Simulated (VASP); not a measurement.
# CsZn4As3 (P1) in VASP: single point with revPBE

Aim: the single point of CsZn4As3 with revPBE.

All numbers are computed with VASP 6.6.1; they aren't measurements. Logs are shortened: lines on timing, memory, paths and dates and some standing lists are left out, and cuts for length are marked.

## Step 1: Starting point

The typed cell holds 8 atoms: a = 4.189 Å, b = 4.186 Å, c = 10.586 Å, α = 90.14°, β = 89.70°, γ = 90.44°.

The cell was built by a generator and needn't be a form met in nature.

## Step 2: Single point, revPBE

Input file INCAR:

```
ALGO = Fast ; EDIFF = 1E-7
ENCUT = 520 ; GGA = RE
ISIF = 2 ; ISMEAR = -1
LASPH = True ; LCHARG = False
LREAL = False ; LWAVE = False
NBANDS = 46 ; NELM = 100
PREC = Accurate ; SIGMA = 0.1
```

Input file KPOINTS:

```
Automatic mesh
0
Gamma
  4 4 2
  0.5 0.5 0
```

Input file POSCAR:

```
CsZn4As3
1.0
    4.1889168500     -0.0159052700      0.0107916000
   -0.0159052700      4.1857337800     -0.0052164400
    0.0272984100     -0.0131957800     10.5857041600
Cs Zn As
1 4 3
Direct
    0.0309030000      0.9585000000      0.4877750000
    0.0194540000      0.5108680000      0.1736060000
    0.4767720000      0.0013180000      0.1367700000
    0.9834460000      0.5094000000      0.8461260000
    0.5418600000      0.0017920000      0.8572530000
    0.5262050000      0.4764590000      0.2846360000
    0.5487140000      0.5125540000      0.7040420000
    0.0059900000      0.9494080000      0.0084190000
```

Potentials or basis: VASP PAW PBE potentials, release 64 (Cs_sv, Zn, As).

On the command line:

```sh
$ cat potpaw_PBE.64/Cs_sv/POTCAR potpaw_PBE.64/Zn/POTCAR potpaw_PBE.64/As/POTCAR > POTCAR
$ mpirun -np 1 vasp_std > vasp.out
```

OUTCAR:

```text
EDIFF = 1E-7
   ENCUT = 520
   GGA = RE
   ISIF = 2
   ISMEAR = -1
   LASPH = True
   LREAL = False
   NELM = 100
   PREC = Accurate

 ion  position               nearest neighbor table
   1  0.031  0.959  0.488-
   2  0.019  0.511  0.174-   6 2.38   6 2.44   8 2.54   3 2.82   3 2.90   8 2.93
   3  0.477  0.001  0.137-   8 2.41   6 2.54   8 2.60   6 2.71   2 2.82   2 2.90   5 2.97
   4  0.983  0.509  0.846-   7 2.37   8 2.52   5 2.78   7 2.80   5 2.81   8 2.91
   5  0.542  0.002  0.857-   8 2.54   7 2.61   7 2.69   8 2.76   4 2.78   4 2.81   3 2.97
   6  0.526  0.476  0.285-   2 2.38   2 2.44   3 2.54   3 2.71
   7  0.549  0.513  0.704-   4 2.37   5 2.61   5 2.69   4 2.80
   8  0.006  0.949  0.008-   3 2.41   4 2.52   5 2.54   2 2.54   3 2.60   5 2.76   4 2.91   2 2.93

  LATTYP: Found a triclinic cell.
 ALAT       =     4.1889609466
 B/A-ratio  =     2.7129218322
 C/A-ratio  =     0.9992375920
 COS(alpha) =     0.0004702589
 COS(beta)  =     0.0075999347
 COS(gamma) =     0.3638000796

  Lattice vectors:

 A1 = (  -4.1889168500,   0.0159052700,  -0.0107916000)
 A2 = (  -4.1616184400,   0.0027094900,  10.5749125600)
 A3 = (  -0.0159052700,   4.1857337800,  -0.0052164400)

Analysis of symmetry for initial positions (statically):
=====================================================================
 Subroutine PRICEL returns:
 Original cell was already a primitive cell.

 Routine SETGRP: Setting up the symmetry group for a
 triclinic supercell.

 Subroutine GETGRP returns: Found  1 space group operations
 (whereof  1 operations were pure point group operations)
 out of a pool of  2 trial point group operations.

The static configuration has the point symmetry C_1 .

Analysis of symmetry for dynamics (positions and initial velocities):
=====================================================================
 Subroutine PRICEL returns:
 Original cell was already a primitive cell.

 Routine SETGRP: Setting up the symmetry group for a
 triclinic supercell.

 Subroutine GETGRP returns: Found  1 space group operations
 (whereof  1 operations were pure point group operations)
 out of a pool of  2 trial point group operations.

The dynamic configuration has the point symmetry C_1 .

 Subroutine INISYM returns: Found  1 space group operations
 (whereof  1 operations are pure point group operations),
 and found     1 'primitive' translations

----------------------------------------------------------------------------------------

                                     Primitive cell

  volume of cell :     185.6023

  direct lattice vectors                    reciprocal lattice vectors
     4.188916850 -0.015905270  0.010791600     0.238730222  0.000906379 -0.000614508
    -0.015905270  4.185733780 -0.005216440     0.000906379  0.238910550  0.000295480
     0.027298410 -0.013195780 10.585704160    -0.000242927  0.000116807  0.094467799

  length of vectors
     4.188960947  4.185767249 10.585747583     0.238732733  0.238912452  0.094468184

  position of ions in fractional coordinates (direct lattice)
     0.030903000  0.958500000  0.487775000
     0.019454000  0.510868000  0.173606000
     0.476772000  0.001318000  0.136770000
     0.983446000  0.509400000  0.846126000
     0.541860000  0.001792000  0.857253000
     0.526205000  0.476459000  0.284636000
     0.548714000  0.512554000  0.704042000
     0.005990000  0.949408000  0.008419000

  ion indices of the primitive-cell ions
   primitive index   ion index
                 1           1
                 2           2
                 3           3
                 4           4
                 5           5
                 6           6
                 7           7
                 8           8

----------------------------------------------------------------------------------------

 KPOINTS: Automatic mesh

Automatic generation of k-mesh.
 Grid dimensions read from file:
 generate k-points for:    4    4    2

 Generating k-lattice:

  Cartesian coordinates                     Fractional coordinates (reciprocal lattice)
     0.059682555  0.000226595 -0.000153627     0.250000000 -0.000000000  0.000000000
     0.000226595  0.059727637  0.000073870    -0.000000000  0.250000000  0.000000000
    -0.000121463  0.000058403  0.047233900     0.000000000 -0.000000000  0.500000000

  Length of vectors
     0.059683183  0.059728113  0.047234092

  Shift w.r.t. Gamma in fractional coordinates (k-lattice)
     0.500000000  0.500000000  0.000000000

 Subroutine IBZKPT returns following result:
 ===========================================

 Found     16 irreducible k-points:

 Following reciprocal coordinates:
            Coordinates               Weight
  0.125000  0.125000 -0.000000      2.000000
  0.375000  0.125000  0.000000      2.000000
 -0.375000  0.125000  0.000000      2.000000
 -0.125000  0.125000  0.000000      2.000000
  0.125000  0.375000 -0.000000      2.000000
  0.375000  0.375000 -0.000000      2.000000
[... 8 lines left out ...]
 -0.375000  0.375000  0.500000      2.000000
 -0.125000  0.375000  0.500000      2.000000
   k-points           NKPTS =     16   k-points in BZ     NKDIM =     16   number of bands    NBANDS=     46
   number of dos      NEDOS =    301   number of ions     NIONS =      8
   total plane-waves  NPLWV =  81920
   dimension x,y,z NGX =    32 NGY =   32 NGZ =   80
   dimension x,y,z NGXF=    64 NGYF=   64 NGZF=  160
   ions per type =               1   4   3
   NGX,Y,Z   is equivalent  to a cutoff of  12.70, 12.71, 12.56 a.u.
   NGXF,Y,Z  is equivalent  to a cutoff of  25.40, 25.42, 25.13 a.u.
 SYSTEM =  unknown system
   PREC   = accura    normal or accurate (medium, high low for compatibility)
   ISTART =      0    job   : 0-new  1-cont  2-samecut
   ICHARG =      2    charge: 1-file 2-atom 10-const
   ISPIN  =      1    spin polarized calculation?
   LNONCOLLINEAR =      F non collinear calculations
   LSORBIT =      F    spin-orbit coupling
   LASPH  =      T    aspherical Exc in radial PAW
   ENCUT  =  520.0 eV  38.22 Ry    6.18 a.u.   7.79  7.78 19.68*2*pi/ulx,y,z
   NELM   =    100;   NELMIN=  2; NELMDL= -5     # of ELM steps
   EDIFF  = 0.1E-06   stopping-criterion for ELM
   LREAL  =      F    real-space projection
   EDIFFG = 0.1E-05   stopping-criterion for IOM
   NSW    =      0    number of steps for IOM
   IBRION =     -1    ionic relax: 0-MD 1-quasi-New 2-CG
   NFREE  =      0    steps in history (QN), initial steepest desc. (CG)
   ISIF   =      2    stress and relaxation
   ISYM   =      2    0-nonsym 1-usesym 2-fastsym
   POTIM  = 0.5000    time-step for ionic-motion
   TEBEG  =    0.0;   TEEND  =   0.0 temperature during run
   PSTRESS=    0.0 pullay stress
   NELECT =      72.0000    total number of electrons
   NUPDOWN=      -1.0000    fix difference up-down
   EMIN   =  10.00;   EMAX   =-10.00  energy-range for DOS
   EFERMI =   0.00;   METHOD = LEGACY
   ISMEAR =    -1;   SIGMA  =   0.10  broadening in eV -4-tet -1-fermi 0-gaus
   EFERMI_NEDOS =   21; number of points for ismear=-14 and -15
   IALGO  =     68    algorithm
   IMIX   =      4    mixing-type and parameters
     AMIX     =   0.40;   BMIX     =  1.00
     AMIX_MAG =   1.60;   BMIX_MAG =  1.00
  volume/ion in A,a.u.               =      23.20       156.56
  Fermi-wavevector in a.u.,A,eV,Ry     =   1.193964  2.256265 19.395786  1.425550
  Thomas-Fermi vector in A             =   2.329966
   LORBIT       =      0    0 simple, 1 ext, 2 COOP (PROOUT), +10 PAW based schemes
   GGA     = RE    functional components
   LHFCALC =     F    Hartree Fock is set to
   AEXX    =    0.0000 exact exchange contribution
   IVDW    =     0    specifies the selected vdW correction
   LEPSILON=     F    determine dielectric tensor
   LRPA    =     F    only Hartree local field effects (RPA)
 non-spin polarized calculation
 RMM-DIIS sequential band-by-band and
  energy-cutoff  :      520.00
  volume of cell :      185.60
 maximum number of plane-waves:      5014
   NGX = 15   NGY = 15   NGZ = 39

 number of electron      72.0000009 magnetization

 Free energy of the ion-electron system (eV)
  ---------------------------------------------------
  ext. energy  EPLUGINS =         0.00000000
  ---------------------------------------------------
  free energy    TOTEN  =       -18.96470789 eV

  energy without entropy =      -18.96393111  energy(sigma->0) =      -18.96431950

 E-fermi :   3.4167     XC(G=0):  -9.4709

 val. band max:        2.7541511416   @ k =   0.1250   0.1250   0.5000
 cond. band min:       4.1332598026   @ k =  -0.1250   0.1250   0.0000
 fundamental gap:      1.3791086610
 Fermi energy:         3.4167236181

 k-point     1 :       0.1250    0.1250   -0.0000
  band No.  band energies     occupation
      1     -19.0486      2.00000
      2      -9.3266      2.00000
      3      -8.2534      2.00000
      4      -7.7141      2.00000
      5      -5.8175      2.00000
      6      -5.7386      2.00000
[... 38 lines left out ...]
     45       7.2615      0.00000
     46       7.8985      0.00000

 k-point     2 :       0.3750    0.1250    0.0000
  band No.  band energies     occupation
      1     -19.0044      2.00000
      2      -8.8399      2.00000
      3      -7.9997      2.00000
      4      -7.5859      2.00000
      5      -6.1032      2.00000
      6      -5.9157      2.00000
[... 38 lines left out ...]
     45       7.8970      0.00000
     46       8.3019      0.00000

 k-point     3 :      -0.3750    0.1250    0.0000
  band No.  band energies     occupation
      1     -19.0044      2.00000
      2      -8.8450      2.00000
      3      -7.9953      2.00000
      4      -7.5865      2.00000
      5      -6.1033      2.00000
      6      -5.9115      2.00000
[... 626 lines left out ...]
     45       9.0170      0.00000
     46       9.4783      0.00000

 k-point    16 :      -0.1250    0.3750    0.5000
  band No.  band energies     occupation
      1     -19.0039      2.00000
      2      -8.9160      2.00000
      3      -8.1029      2.00000
      4      -7.5846      2.00000
      5      -6.1308      2.00000
      6      -5.9033      2.00000
[... 38 lines left out ...]
     45       8.2605      0.00000
     46       8.5210      0.00000

------------------------ aborting loop because EDIFF is reached ----------------------------------------

  FORCE on cell =-STRESS in cart. coord.  units (eV):
  Direction    XX          YY          ZZ          XY          YZ          ZX
  --------------------------------------------------------------------------------------
  -------------------------------------------------------------------------------------
  Total        5.6408160      3.0571911      4.7045217      0.3277098      0.6088191      1.7928850
  in kB       48.6933034     26.3906378     40.6109151      2.8288944      5.2555189     15.4767487
  external PRESSURE =      38.5649521 kB  Pullay stress =       0.0000000 kB

 VOLUME and BASIS-vectors are now :
 -----------------------------------------------------------------------------
  energy-cutoff  :      520.00
  volume of cell :      185.60
      direct lattice vectors                 reciprocal lattice vectors
     4.188916850 -0.015905270  0.010791600     0.238730222  0.000906379 -0.000614508
    -0.015905270  4.185733780 -0.005216440     0.000906379  0.238910550  0.000295480
     0.027298410 -0.013195780 10.585704160    -0.000242927  0.000116807  0.094467799

 POSITION                                       TOTAL-FORCE (eV/Angst)
 -----------------------------------------------------------------------------------
      0.12752      4.00510      5.15878         0.034604      0.209378      0.247043
      0.07810      2.13576      1.83529         0.110732     -0.186917     -0.417872
      2.00087     -0.00387      1.45295         0.720453      0.017359      0.943414
      4.13457      2.10541      8.96480         1.183927     -0.277818     -0.188890
      2.29318     -0.01243      9.08046        -0.578161      0.229774     -1.051371
      2.20442      1.98221      3.01627        -0.329147     -0.007110      0.280156
      2.30958      2.12740      7.45603        -1.016647     -0.344431      0.825947
      0.01022      3.97376      0.08423        -0.125762      0.359765     -0.638426
 -----------------------------------------------------------------------------------
    total drift:                               -0.000359     -0.001431     -0.000607

  FREE ENERGIE OF THE ION-ELECTRON SYSTEM (eV)
  ---------------------------------------------------
  free  energy   TOTEN  =       -18.9647078897 eV

  energy  without entropy=      -18.9639311108  energy(sigma->0) =      -18.96431950
```

It took 3.2 min on 1 thread of AMD EPYC 7R13 (Zen 3), shared host; peak memory 0.31 GiB.

What came out:

- Free energy: -18.9647 eV
- Pressure: 3.9 GPa
- Largest force: 1.354 eV/Å
- Band gap on the k mesh: 1.38 eV, indirect (least direct gap 1.45 eV)

Forces in eV/Å, atoms in the order of the input:
```
Cs   0.035  0.209  0.247
Zn   0.111 -0.187 -0.418
Zn   0.720  0.017  0.943
Zn   1.184 -0.278 -0.189
Zn  -0.578  0.230 -1.051
As  -0.329 -0.007  0.280
As  -1.017 -0.344  0.826
As  -0.126  0.360 -0.638
```

Stress tensor (GPa, compression positive):
```
4.87 0.28 1.55
0.28 2.64 0.53
1.55 0.53 4.06
```

Levels at points of the mesh, in eV from the valence-band top:
| k point | band 33 | band 34 | band 35 | band 36 | band 37 | band 38 | band 39 | band 40 |
| --- | --- | --- | --- | --- | --- | --- | --- | --- |
| (0.12, 0.12, 0.00) | -1.27 | -0.75 | -0.34 | -0.10 | 1.45 | 2.13 | 2.55 | 2.78 |

Caveat: the PAW data sets were made with another functional, which shifts forces and pressure a little; spin-orbit coupling is left out, which moves the levels of the heavy elements.
